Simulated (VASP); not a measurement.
Given:

```
Ag
1.0
    0.00000     2.07058     2.07058
    2.07058     0.00000     2.07058
    2.07058     2.07058     0.00000
Ag
1
Direct
  0.00000   0.00000   0.00000
```

All values below come from PBE GGA, VASP's PBE PAW potentials (set 64) (plane waves; VASP). Settings: 480 eV cut-off, 14×14×14 Γ-centred mesh, first-order Methfessel-Paxton smearing of 0.10 eV, potentials Ag.

Stress in GPa, positive for a compressed cell; the cube axes lie along x, y and z, and the ions stay on their sites.

```csv
strain,σxx,σyy,σzz
none,0.41,0.41,0.41
"εxx = -1.5 %, εyy = -1.5 %, εzz = -1.5 %",5.09,5.09,5.09
"εyy = +1.5 %, εzz = +1.5 %",-1.86,-2.15,-2.15
εzz = +1.0 %,-0.39,-0.39,-0.58
"εxx = +2.0 %, εyy = +2.0 %, εzz = +2.0 %",-4.20,-4.20,-4.20
```

Q: Fit C11 and C12 to these rows, and predict the stress for εzz = -3.0 %.

A: Least squares on Δσ_i = −C11 ε_i − C12 (ε_j + ε_k) over all components shown gives C11 = 99 GPa and C12 = 80 GPa, and so σxx, σyy, σzz = 2.80, 2.80, 3.37 GPa. The run gave 3.26, 3.26, 4.11 GPa; the difference holds the non-linear terms and numerical noise.

Left out are shears, moved atoms, failed runs and, from the fit, strains over 2.5 %.

The compound is Ag in the fcc structure.
